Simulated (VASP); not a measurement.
**Au: accuracy against cost in the smearing and k-mesh**

Aim: find what the smearing and k-mesh change for Au, and what they cost. The series runs use PBEsol. The smearing tried: ISMEAR = 0, SIGMA = 0.01; ISMEAR = 0, SIGMA = 0.05; ISMEAR = 0, SIGMA = 0.1; ISMEAR = 0, SIGMA = 0.2; ISMEAR = 0, SIGMA = 0.5; ISMEAR = 1, SIGMA = 0.01; ISMEAR = 1, SIGMA = 0.05; ISMEAR = 1, SIGMA = 0.1; ISMEAR = 1, SIGMA = 0.2; ISMEAR = 1, SIGMA = 0.5; ISMEAR = -5. The k-mesh tried: 3 3 2; 4 4 2; 5 5 3; 6 6 3; 8 8 4; 11 11 6; 13 13 7; 16 16 9. This is not the structure that Au takes at ambient conditions. The start is a cell from a database of measured crystal structures.

Calculated with VASP 6.6.1; PBEsol; plane waves and PAW (Au).

The starting crystal is not the ambient structure of Au (fcc); it is a model or a phase of other conditions.

## Step 1: Starting point

It takes space group P6_3/mmc (No. 194, hexagonal). The conventional cell has a = 2.900 Å, b = 2.900 Å, c = 4.880 Å, α = 90.00°, β = 90.00°, γ = 120.00°. Au has 12 Au at 2.90 to 2.96 Å nearest.

Structure file:

```cif
data_structure
_symmetry_space_group_name_H-M 'P 1'
_symmetry_Int_Tables_number 1
_cell_length_a 2.9000
_cell_length_b 2.9000
_cell_length_c 4.8800
_cell_angle_alpha 90.000
_cell_angle_beta 90.000
_cell_angle_gamma 120.000
_cell_volume 35.54
loop_
_atom_site_label
_atom_site_type_symbol
_atom_site_fract_x
_atom_site_fract_y
_atom_site_fract_z
_atom_site_occupancy
Au1 Au 0.33333 0.66667 0.75000 1
Au2 Au 0.66667 0.33333 0.25000 1
```

## Step 2: Smearing: ISMEAR = 0, SIGMA = 0.01

Smearing steadies the sum over the Fermi surface at the price of an entropy term. PBEsol restores the gradient expansion of exchange and is tuned for the cells of solids.

File INCAR:

```
SYSTEM = Au
PREC = Accurate
ENCUT = 400
EDIFF = 1E-06
NELM = 100
ISMEAR = 0
SIGMA = 0.01
LREAL = .FALSE.
ALGO = Normal
GGA = PS
NBANDS = 17
LASPH = .TRUE.
LORBIT = 11
LWAVE = .FALSE.
LCHARG = .FALSE.
KPAR = 2
ISIF = 2
```

File POSCAR:

```
Au
1.0
    2.9000000000      0.0000000000      0.0000000000
   -1.4500000000      2.5114736710      0.0000000000
    0.0000000000      0.0000000000      4.8800000000
Au
2
Direct
    0.3333333333      0.6666666667      0.7500000000
    0.6666666667      0.3333333333      0.2500000000
```

File KPOINTS:

```
Automatic mesh
0
Gamma
9 9 5
0 0 0
```

PAW data sets: Au (PBE family, release 64).

On the command line:

```sh
mpirun -np 2 vasp_std
```

The program printed:

```text
[banner, memory and clock lines left out]
running    2 mpi-ranks, on    1 nodes
 distrk:  each k-point on    1 cores,    2 groups
 distr:  one band on    1 cores,    1 groups

 POSCAR found type information on POSCAR Au
 POSCAR found :  1 types and       2 ions
|                                                                             |
|               ----> ADVICE to this user running VASP <----                  |
|                                                                             |
|     You enforced a specific xc type in the INCAR file but a different       |
|     [... a line on the potential file left out ...]
|     I HOPE YOU KNOW WHAT YOU ARE DOING!                                     |
|                                                                             |

 LDA part: xc-table for (Slater+PW92), standard interpolation
 POSCAR, INCAR and KPOINTS ok, starting setup
 FFT: planning ... GRIDC
 FFT: planning ... GRID_SOFT
 FFT: planning ... GRID
 WAVECAR not read
 entering main loop
       N       E                     dE             d eps       ncg     rms          rms(c)
DAV:   1     0.992087641966E+02    0.99209E+02   -0.99120E+03  1232   0.101E+03
DAV:   2    -0.702016513990E+01   -0.10623E+03   -0.10157E+03  1318   0.234E+02
DAV:   3    -0.851128441272E+01   -0.14911E+01   -0.14851E+01  1497   0.282E+01
DAV:   4    -0.851728234939E+01   -0.59979E-02   -0.59972E-02  1420   0.186E+00
DAV:   5    -0.851733737633E+01   -0.55027E-04   -0.55027E-04  1494   0.186E-01    0.119E+01
DAV:   6    -0.789420654973E+01    0.62313E+00   -0.12826E+00  1259   0.105E+01    0.749E+00
DAV:   7    -0.785496385036E+01    0.39243E-01   -0.10938E-01  1434   0.301E+00    0.343E+00
DAV:   8    -0.784998897770E+01    0.49749E-02   -0.70226E-03  1311   0.714E-01    0.393E-01
DAV:   9    -0.784997045846E+01    0.18519E-04   -0.30326E-05  1462   0.472E-02    0.259E-02
DAV:  10    -0.784997943352E+01   -0.89751E-05   -0.19728E-06  1302   0.144E-02    0.636E-03
DAV:  11    -0.784997968308E+01   -0.24955E-06   -0.11705E-07   714   0.283E-03
   1 F= -.78499797E+01 E0= -.78499476E+01  d E =-.642421E-04
```

The job ended after 9.4 s (2 MPI ranks of AMD EPYC 7R43, shared host; peak memory 0.21 GiB; 18 s of CPU time).

Lines that name or quote the potential files are left out of all logs, and their timing lines are given in words.

From OUTCAR (step 2):

```text
ion  position               nearest neighbor table
   1  0.333  0.667  0.750-   2 2.96   2 2.96   2 2.96   2 2.96   2 2.96   2 2.96
   2  0.667  0.333  0.250-   1 2.96   1 2.96   1 2.96   1 2.96   1 2.96   1 2.96

  LATTYP: Found a hexagonal cell.
 ALAT       =     2.9000000000
 C/A-ratio  =     1.6827586207

 Subroutine GETGRP returns: Found 24 space group operations
 (whereof 12 operations were pure point group operations)

The static configuration has the point symmetry D_3d.
 The point group associated with its full space group is D_6h.

 Found     36 irreducible k-points:

   k-points           NKPTS =     36   k-points in BZ     NKDIM =     36   number of bands    NBANDS=     17

   dimension x,y,z NGX =    20 NGY =   20 NGZ =   32
   dimension x,y,z NGXF=    40 NGYF=   40 NGZF=   64

   ENCUT  =  400.0 eV  29.40 Ry    5.42 a.u.   4.73  4.73  7.96*2*pi/ulx,y,z

   NELECT =      22.0000    total number of electrons

 k-points in reciprocal lattice and weights: Automatic mesh
   0.00000000  0.00000000  0.00000000       0.002
   0.11111111  0.00000000  0.00000000       0.015
   0.22222222 -0.00000000  0.00000000       0.015
   0.33333333  0.00000000  0.00000000       0.015
   0.44444444 -0.00000000  0.00000000       0.015
   0.11111111  0.11111111  0.00000000       0.015
   0.22222222  0.11111111  0.00000000       0.030
   0.33333333  0.11111111  0.00000000       0.030
   0.44444444  0.11111111  0.00000000       0.015
[...]
0.33333333  0.22222222  0.40000000       0.059
   0.33333333  0.33333333  0.40000000       0.010

 average (electrostatic) potential at core
       1 -64.6160       2 -64.6160

 E-fermi :   8.4571

 k-point     1 :       0.0000    0.0000    0.0000
  band No.  band energies     occupation
    ...
      8       5.1916      2.00000
      9       5.1916      2.00000
     10       6.4611      2.00000
     11       6.4611      2.00000
     12       7.5598      2.00000
     13      11.0266      0.00000
     14      23.1771      0.00000
     15      24.2051      0.00000
     16      25.2895      0.00000
     17      26.6686      0.00000

 k-point     2 :       0.1111    0.0000    0.0000
  band No.  band energies     occupation
    ...
      7       4.7562      2.00000
      8       4.8754      2.00000
      9       5.0512      2.00000
     10       5.5144      2.00000
     11       6.5155      2.00000
     12       9.0120      0.00000
     13      11.0313      0.00000
     14      22.8331      0.00000
     15      24.4043      0.00000
     16      24.6952      0.00000
    ...

 k-point     3 :       0.2222   -0.0000    0.0000
  band No.  band energies     occupation
    ...
      7       4.9343      2.00000
      8       4.9813      2.00000
      9       5.1571      2.00000
     10       5.3789      2.00000
     11       6.6033      2.00000
     12      11.1307      0.00000
     13      11.1448      0.00000
     14      19.1244      0.00000
     15      22.5321      0.00000
     16      24.3213      0.00000
    ...

  Total       -1.4718828     -1.4718828     -1.6162710      0.0000000      0.0000000      0.0000000
  in kB      -66.3494553    -66.3494553    -72.8581794      0.0000000      0.0000000      0.0000000
  external PRESSURE =     -68.5190300 kB  Pullay stress =       0.0000000 kB

  energy-cutoff  :      400.00
  volume of cell :       35.54
      direct lattice vectors                 reciprocal lattice vectors
     2.900000000  0.000000000  0.000000000     0.344827586  0.199086300  0.000000000
    -1.450000000  2.511473671  0.000000000     0.000000000  0.398172599  0.000000000
     0.000000000  0.000000000  4.880000000     0.000000000  0.000000000  0.204918033

 POSITION                                       TOTAL-FORCE (eV/Angst)
 -----------------------------------------------------------------------------------
     -0.00000      1.67432      3.66000         0.000000      0.000000      0.000000
      1.45000      0.83716      1.22000        -0.000000     -0.000000      0.000000
 -----------------------------------------------------------------------------------
    total drift:                                0.000000     -0.000000      0.000000

  FREE ENERGIE OF THE ION-ELECTRON SYSTEM (eV)
  ---------------------------------------------------
  free  energy   TOTEN  =        -7.8499796831 eV

  energy  without entropy=       -7.8499154410  energy(sigma->0) =       -7.84994756

 total charge
# of ion       s       p       d       tot
------------------------------------------
    1        0.523   0.325   8.746   9.594
    2        0.523   0.325   8.746   9.594
--------------------------------------------------
tot          1.046   0.650  17.491  19.187

[... 3 further parts left out ...]
```

The k-mesh is coarse for a metal. The PAW data sets were made with PBE, which is usual practice but a small mismatch for other functionals.

This step gave:

| Property | Result |
| --- | --- |
| SCF cycles | 11 |
| electrons | 22 |
| bands | 17 |
| irreducible k-points | 36 |
| symmetry operations | 24 |
| free energy (TOTEN) | -7.850 eV |
| Fermi energy | 8.457 eV |
| pressure | -6.852 GPa |
| metallic, judged on the points sampled | yes |

The series starts at -3.9250 eV an atom and -6.85 GPa, after 11 cycles in 9.4 s. The entropy term T·S comes to 0.03 meV an atom in size.

## Step 3: Smearing: ISMEAR = 0, SIGMA = 0.05

INCAR, as its differences from that of step 2:

```diff
@@ -6,3 +6,3 @@
 ISMEAR = 0
-SIGMA = 0.01
+SIGMA = 0.05
 LREAL = .FALSE.
```

POSCAR is that of step 2.

KPOINTS is that of step 2.

On the command line:

```sh
mpirun -np 2 vasp_std
```

The program printed:

```text
[banner, memory and clock lines left out]
running    2 mpi-ranks, on    1 nodes
[...]
[... a notice as in an earlier step ...]

 LDA part: xc-table for (Slater+PW92), standard interpolation
 POSCAR, INCAR and KPOINTS ok, starting setup
[...]
entering main loop
       N       E                     dE             d eps       ncg     rms          rms(c)
DAV:   1     0.992066996562E+02    0.99207E+02   -0.99120E+03  1232   0.101E+03
DAV:   2    -0.702042210831E+01   -0.10623E+03   -0.10162E+03  1318   0.234E+02
DAV:   3    -0.851154138211E+01   -0.14911E+01   -0.14851E+01  1497   0.282E+01
DAV:   4    -0.851753931867E+01   -0.59979E-02   -0.59972E-02  1420   0.186E+00
[...]
DAV:   9    -0.785022742728E+01    0.18519E-04   -0.30326E-05  1462   0.472E-02    0.259E-02
DAV:  10    -0.785023640267E+01   -0.89754E-05   -0.19728E-06  1302   0.144E-02    0.636E-03
DAV:  11    -0.785023665106E+01   -0.24839E-06   -0.11705E-07   714   0.283E-03
   1 F= -.78502367E+01 E0= -.78500760E+01  d E =-.321210E-03
```

Elapsed: 10 s, on 2 MPI ranks; peak memory 0.21 GiB.

From OUTCAR (step 3):

```text
  Total       -1.4718828     -1.4718828     -1.6162710      0.0000000      0.0000000      0.0000000
  in kB      -66.3494546    -66.3494546    -72.8581799      0.0000000      0.0000000      0.0000000
  external PRESSURE =     -68.5190297 kB  Pullay stress =       0.0000000 kB

 POSITION                                       TOTAL-FORCE (eV/Angst)
 -----------------------------------------------------------------------------------
     -0.00000      1.67432      3.66000         0.000000     -0.000000      0.000000
      1.45000      0.83716      1.22000        -0.000000      0.000000      0.000000
 -----------------------------------------------------------------------------------
    total drift:                                0.000000     -0.000000      0.000000

  FREE ENERGIE OF THE ION-ELECTRON SYSTEM (eV)
  ---------------------------------------------------
  free  energy   TOTEN  =        -7.8502366511 eV

  energy  without entropy=       -7.8499154406  energy(sigma->0) =       -7.85007605

[... 2 parts as in an earlier step ...]

[... 1 further part left out ...]
[key lines of the parts left out:]
E-fermi :   8.4962
```

Against the run before the energy at zero width moves by -0.06 meV an atom while the pressure stays within 0.01 GPa, after 11 cycles in 10 s. The entropy term T·S comes to 0.16 meV an atom in size.

## Step 4: Smearing: ISMEAR = 0, SIGMA = 0.1

INCAR, as its differences from that of step 3:

```diff
@@ -6,3 +6,3 @@
 ISMEAR = 0
-SIGMA = 0.05
+SIGMA = 0.1
 LREAL = .FALSE.
```

POSCAR is that of step 3.

KPOINTS is that of step 3.

On the command line:

```sh
mpirun -np 2 vasp_std
```

The program printed:

```text
[... set-up lines as in an earlier step ...]
 entering main loop
       N       E                     dE             d eps       ncg     rms          rms(c)
DAV:   1     0.992031587541E+02    0.99203E+02   -0.99120E+03  1232   0.101E+03
DAV:   2    -0.702074523451E+01   -0.10622E+03   -0.10162E+03  1318   0.234E+02
DAV:   3    -0.851188181182E+01   -0.14911E+01   -0.14851E+01  1497   0.282E+01
DAV:   4    -0.851787976779E+01   -0.59980E-02   -0.59972E-02  1420   0.186E+00
[...]
DAV:   9    -0.785055233386E+01    0.18403E-04   -0.30187E-05  1462   0.470E-02    0.258E-02
DAV:  10    -0.785056130328E+01   -0.89694E-05   -0.19730E-06  1310   0.144E-02    0.636E-03
DAV:  11    -0.785056155035E+01   -0.24707E-06   -0.11494E-07   714   0.279E-03
   1 F= -.78505616E+01 E0= -.78502139E+01  d E =-.695316E-03
```

The job ended after 10 s (2 MPI ranks; peak memory 0.21 GiB).

From OUTCAR (step 4):

```text
  Total       -1.4718870     -1.4718870     -1.6161009      0.0000000     -0.0000000      0.0000000
  in kB      -66.3496439    -66.3496439    -72.8505134      0.0000000     -0.0000000      0.0000000
  external PRESSURE =     -68.5166004 kB  Pullay stress =       0.0000000 kB

 POSITION                                       TOTAL-FORCE (eV/Angst)
 -----------------------------------------------------------------------------------
     -0.00000      1.67432      3.66000        -0.000000      0.000000      0.000000
      1.45000      0.83716      1.22000         0.000000     -0.000000      0.000000
 -----------------------------------------------------------------------------------
    total drift:                                0.000000     -0.000000      0.000000

  FREE ENERGIE OF THE ION-ELECTRON SYSTEM (eV)
  ---------------------------------------------------
  free  energy   TOTEN  =        -7.8505615503 eV

  energy  without entropy=       -7.8498662344  energy(sigma->0) =       -7.85021389

[... 2 parts as in an earlier step ...]

[... 1 further part left out ...]
[key lines of the parts left out:]
E-fermi :   8.5438
```

Against the run before the energy at zero width moves by -0.07 meV an atom while the pressure stays within 0.01 GPa, after 11 cycles in 10 s. The entropy term T·S comes to 0.35 meV an atom in size.

## Step 5: Smearing: ISMEAR = 0, SIGMA = 0.2

INCAR, as its differences from that of step 4:

```diff
@@ -6,3 +6,3 @@
 ISMEAR = 0
-SIGMA = 0.1
+SIGMA = 0.2
 LREAL = .FALSE.
```

POSCAR is that of step 4.

KPOINTS is that of step 4.

On the command line:

```sh
mpirun -np 2 vasp_std
```

The program printed:

```text
[... set-up lines as in an earlier step ...]
 entering main loop
       N       E                     dE             d eps       ncg     rms          rms(c)
DAV:   1     0.991925689160E+02    0.99193E+02   -0.99120E+03  1232   0.101E+03
DAV:   2    -0.702212199535E+01   -0.10621E+03   -0.10162E+03  1318   0.234E+02
DAV:   3    -0.851372672523E+01   -0.14916E+01   -0.14855E+01  1497   0.282E+01
DAV:   4    -0.851972511130E+01   -0.59984E-02   -0.59976E-02  1420   0.186E+00
[...]
DAV:   9    -0.785187945569E+01    0.17244E-04   -0.28917E-05  1470   0.457E-02    0.247E-02
DAV:  10    -0.785188837155E+01   -0.89159E-05   -0.19664E-06  1318   0.143E-02    0.629E-03
DAV:  11    -0.785188860432E+01   -0.23278E-06   -0.10757E-07   706   0.269E-03
   1 F= -.78518886E+01 E0= -.78499098E+01  d E =-.395755E-02
```

The job ended after 10 s (2 MPI ranks; peak memory 0.22 GiB; 19 s of CPU time).

From OUTCAR (step 5):

```text
  Total       -1.4721873     -1.4721873     -1.6097420      0.0000000     -0.0000000      0.0000000
  in kB      -66.3631812    -66.3631812    -72.5638634      0.0000000     -0.0000000      0.0000000
  external PRESSURE =     -68.4300753 kB  Pullay stress =       0.0000000 kB

 POSITION                                       TOTAL-FORCE (eV/Angst)
 -----------------------------------------------------------------------------------
     -0.00000      1.67432      3.66000        -0.000000     -0.000000      0.000000
      1.45000      0.83716      1.22000         0.000000      0.000000      0.000000
 -----------------------------------------------------------------------------------
    total drift:                                0.000000     -0.000000      0.000000

  FREE ENERGIE OF THE ION-ELECTRON SYSTEM (eV)
  ---------------------------------------------------
  free  energy   TOTEN  =        -7.8518886043 eV

  energy  without entropy=       -7.8479310504  energy(sigma->0) =       -7.84990983

[... 2 parts as in an earlier step ...]

[... 1 further part left out ...]
[key lines of the parts left out:]
E-fermi :   8.5678
```

Against the run before the energy at zero width moves by +0.15 meV an atom and the pressure by +0.01 GPa, after 11 cycles in 10 s. The entropy term T·S comes to 1.98 meV an atom in size.

## Step 6: Smearing: ISMEAR = 0, SIGMA = 0.5

INCAR, as its differences from that of step 5:

```diff
@@ -6,3 +6,3 @@
 ISMEAR = 0
-SIGMA = 0.2
+SIGMA = 0.5
 LREAL = .FALSE.
```

POSCAR is that of step 5.

KPOINTS is that of step 5.

On the command line:

```sh
mpirun -np 2 vasp_std
```

The program printed:

```text
[... set-up lines as in an earlier step ...]
 entering main loop
       N       E                     dE             d eps       ncg     rms          rms(c)
DAV:   1     0.991295011988E+02    0.99130E+02   -0.99120E+03  1232   0.101E+03
DAV:   2    -0.703889297751E+01   -0.10617E+03   -0.10159E+03  1318   0.234E+02
DAV:   3    -0.853250989070E+01   -0.14936E+01   -0.14872E+01  1497   0.283E+01
DAV:   4    -0.853851177826E+01   -0.60019E-02   -0.60011E-02  1420   0.186E+00
[...]
DAV:   9    -0.786475426187E+01    0.17322E-04   -0.29236E-05  1469   0.463E-02    0.245E-02
DAV:  10    -0.786476326119E+01   -0.89993E-05   -0.19821E-06  1317   0.144E-02    0.664E-03
DAV:  11    -0.786476350349E+01   -0.24230E-06   -0.11147E-07   706   0.274E-03
   1 F= -.78647635E+01 E0= -.78445798E+01  d E =-.403673E-01
```

Elapsed: 9.6 s, on 2 MPI ranks; peak memory 0.2 GiB; 18 s of CPU time.

Parts of OUTCAR (step 6):

```text
  Total       -1.4783514     -1.4783514     -1.5642979      0.0000000      0.0000000      0.0000000
  in kB      -66.6410471    -66.6410471    -70.5153393      0.0000000      0.0000000      0.0000000
  external PRESSURE =     -67.9324778 kB  Pullay stress =       0.0000000 kB

  FREE ENERGIE OF THE ION-ELECTRON SYSTEM (eV)
  ---------------------------------------------------
  free  energy   TOTEN  =        -7.8647635035 eV

  energy  without entropy=       -7.8243961672  energy(sigma->0) =       -7.84457984

[... 3 parts as in an earlier step ...]

[... 1 further part left out ...]
[key lines of the parts left out:]
E-fermi :   8.5384
```

Against the run before the energy at zero width moves by +2.66 meV an atom and the pressure by +0.05 GPa, after 11 cycles in 9.6 s. The entropy term T·S comes to 20.18 meV an atom in size.

## Step 7: Smearing: ISMEAR = 1, SIGMA = 0.01

INCAR, as its differences from that of step 6:

```diff
@@ -5,4 +5,4 @@
 NELM = 100
-ISMEAR = 0
-SIGMA = 0.5
+ISMEAR = 1
+SIGMA = 0.01
 LREAL = .FALSE.
```

POSCAR is that of step 6.

KPOINTS is that of step 6.

On the command line:

```sh
mpirun -np 2 vasp_std
```

The program printed:

```text
[... set-up lines as in an earlier step ...]
 entering main loop
       N       E                     dE             d eps       ncg     rms          rms(c)
DAV:   1     0.992089386569E+02    0.99209E+02   -0.99120E+03  1232   0.101E+03
DAV:   2    -0.702011840944E+01   -0.10623E+03   -0.10156E+03  1318   0.234E+02
DAV:   3    -0.851123768230E+01   -0.14911E+01   -0.14851E+01  1497   0.282E+01
DAV:   4    -0.851723561915E+01   -0.59979E-02   -0.59972E-02  1420   0.186E+00
[...]
DAV:   9    -0.784992372811E+01    0.18518E-04   -0.30326E-05  1462   0.472E-02    0.259E-02
DAV:  10    -0.784993270300E+01   -0.89749E-05   -0.19728E-06  1302   0.144E-02    0.636E-03
DAV:  11    -0.784993295241E+01   -0.24941E-06   -0.11704E-07   714   0.283E-03
   1 F= -.78499330E+01 E0= -.78499271E+01  d E =-.175110E-04
```

It took 10 s on 2 MPI ranks; peak memory 0.21 GiB; 19 s of CPU time.

OUTCAR, selected parts (step 7):

```text
  Total       -1.4718828     -1.4718828     -1.6162710      0.0000000      0.0000000      0.0000000
  in kB      -66.3494560    -66.3494560    -72.8581807      0.0000000      0.0000000      0.0000000
  external PRESSURE =     -68.5190309 kB  Pullay stress =       0.0000000 kB

  FREE ENERGIE OF THE ION-ELECTRON SYSTEM (eV)
  ---------------------------------------------------
  free  energy   TOTEN  =        -7.8499329524 eV

  energy  without entropy=       -7.8499154414  energy(sigma->0) =       -7.84992712

[... 3 parts as in an earlier step ...]

[... 1 further part left out ...]
[key lines of the parts left out:]
E-fermi :   8.4532
```

Against the first of the series the energy at zero width moves by +0.01 meV an atom while the pressure stays within 0.01 GPa, after 11 cycles in 10 s. The entropy term T·S comes to 0.01 meV an atom in size.

[end of part 1 of 3]

[Lines on the potential files, build, host, timing and source positions are cut from VASP's logs without a mark.]

[Logs are printed without paths, hosts, clocks, repeated set-up lines and the standing remarks that a program may print on its own settings, such as how far it seeks lower states.]

[Hosts, paths, dates, database ids (printed as entryN), source tags and the programs' standing remarks are cut or masked in the printed files.]

[A measured line is paired with the nearest computed mode of its activity, which favours agreement.]

[In band tables of VASP the shares of atoms and orbitals are scaled to a sum of 1 inside the atoms' spheres.]
